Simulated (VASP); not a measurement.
HfIn4SiO6: band structure with revPBE

HfIn4SiO6:

```
CELL_PARAMETERS angstrom
5.38083 0.02138 -0.05171
-2.59836 4.93771 -0.02388
-1.53825 -1.24960 9.55870
ATOMIC_POSITIONS crystal
Hf 0.23513 0.06828 0.40161
In 0.14488 0.57499 0.87096
In 0.52389 0.72063 0.35034
In 0.57193 0.31425 0.11989
In 0.88181 0.38697 0.56279
Si 0.88216 0.94812 0.03879
O 0.26063 0.40186 0.48643
O 0.96012 0.79127 0.48694
O 0.83996 0.64170 0.98617
O 0.99529 0.00224 0.21361
O 0.13448 0.20153 0.97946
O 0.56973 0.94816 0.00301
```

- Program: VASP 6.6.1
- Task: band structure
- Functional: revPBE
- Potentials or basis: VASP PAW PBE potentials, release 64 (Hf_pv, In_d, Si, O)
- Cutoff: 520 eV
- k mesh: 6 × 6 × 3
- Occupations: fermi-dirac, width 0.05 eV
- Spin: no spin polarisation
- Further INCAR settings: ALGO = Fast; EDIFF = 1e-07; NBANDS = 63

```yaml
Band_gap_on_the_k_mesh: 1.13 eV (least direct gap 1.28 eV)
Band_gap_along_the_path: 1.08 eV (least direct gap 1.28 eV)
```

Levels at the corners of the path, in eV from the valence-band top:
```csv
point,band 48,band 49,band 50,band 51,band 52,band 53,band 54,band 55
X,-2.45,-2.32,-0.75,-0.66,1.56,1.67,2.85,3.48
Γ,-2.37,-1.79,-1.51,-0.20,1.08,2.42,2.74,3.33
Γ,-2.37,-1.79,-1.51,-0.20,1.08,2.42,2.74,3.33
Y,-2.20,-1.73,-1.24,-0.41,1.45,2.07,2.66,2.78
L,-2.19,-1.69,-1.31,-0.61,1.98,2.07,2.53,2.94
Γ,-2.37,-1.79,-1.51,-0.20,1.08,2.42,2.74,3.33
Γ,-2.37,-1.79,-1.51,-0.20,1.08,2.42,2.74,3.33
Z,-2.27,-1.84,-1.40,-0.24,2.01,2.10,2.44,2.83
N,-2.14,-1.79,-1.60,0.00,1.67,1.83,2.68,3.06
Γ,-2.37,-1.79,-1.51,-0.20,1.08,2.42,2.74,3.33
Γ,-2.37,-1.79,-1.51,-0.20,1.08,2.42,2.74,3.33
M,-2.18,-1.91,-0.86,-0.38,1.54,2.07,2.13,2.58
R,-2.18,-1.91,-0.84,-0.26,1.37,1.88,2.25,2.88
Γ,-2.37,-1.79,-1.51,-0.20,1.08,2.42,2.74,3.33
```

Wall time 16 min on 4 MPI ranks on Intel(R) Xeon(R) Platinum 8488C (Sapphire Rapids), with other jobs on the host, peak memory 1.6 GiB a rank.

Caveat: the log is that of the step along the path at fixed density, whose energy, stress, charges and moments have no meaning; spin-orbit coupling is left out, which moves the levels of the heavy elements.
